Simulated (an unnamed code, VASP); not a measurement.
One calculation of WAu, two programs

```
W Au
1.0
     0.00000    2.74798    2.74798
     2.74798    0.00000    2.74798
     2.74798    2.74798    0.00000
W Au
1 1
Direct
  0.00000 0.00000 0.00000
  0.75000 0.75000 0.75000
```

The cell was built by a generator and needn't be a form met in nature.

Alike in both runs: task relaxation of cell and atoms; functional revPBE; dispersion D4; k mesh 8 × 8 × 8; occupations fermi-dirac, width 0.05 eV; no spin polarisation.

|  | VASP | unnamed code |
| --- | --- | --- |
| version | VASP 6.6.1 | unnamed code |
| potentials or method | VASP PAW PBE potentials, release 64 (W_sv, Au) | unnamed-code PAW |
| plane-wave cutoff (eV) | 600 | 420 |
| valence electrons in the cell | 25 | 33 |

The unnamed code gave:

* gap on the k mesh at the Fermi level, each at its own relaxed structure (eV): none
* relaxed volume (Å³/atom): 23.89
* relaxed cell length with the largest relative difference (Å): 4.073
* energy change over the relaxation (meV/atom): -234

**Question.** What did VASP give for the same quantities?

**Answer.** gap on the k mesh at the Fermi level, each at its own relaxed structure (eV): none; relaxed volume (Å³/atom): 23.90; relaxed cell length with the largest relative difference (Å): 4.074; energy change over the relaxation (meV/atom): -238.

A gap of «none» marks a metal or a gap that the smearing closes. The two sets of potentials don't hold the same shells in valence.

Caveats: the volume moved by over 15 %; pairwise dispersion overbinds metals, which lowers pressure and volume; the PAW data sets were made with another functional, which shifts forces and pressure a little (VASP); the plane-wave basis is chosen anew once the cell has moved, so the energies of steps on either side of that aren't comparable (unnamed code); the PAW data sets come from PBE, with cores solved anew for the run's functional, which leaves a small shift of forces and pressure (unnamed code). Spin-orbit coupling is left out, which matters for the levels of Au, W.

Cost of the runs:

- unnamed code: 7.5 s of wall time on 2 threads of an Arm Neoverse V2, started by `dft run input.yaml --threads 2 --pin off --max-ram 5632MiB --backend cpu --events-out ev --progress --plain --runs-dir out`.

Each run was timed once on a host shared with other jobs, which can slow it. The unnamed code's time covers its whole relaxation, of 5 steps. The unnamed code was a development build. These times show the scale of the cost.
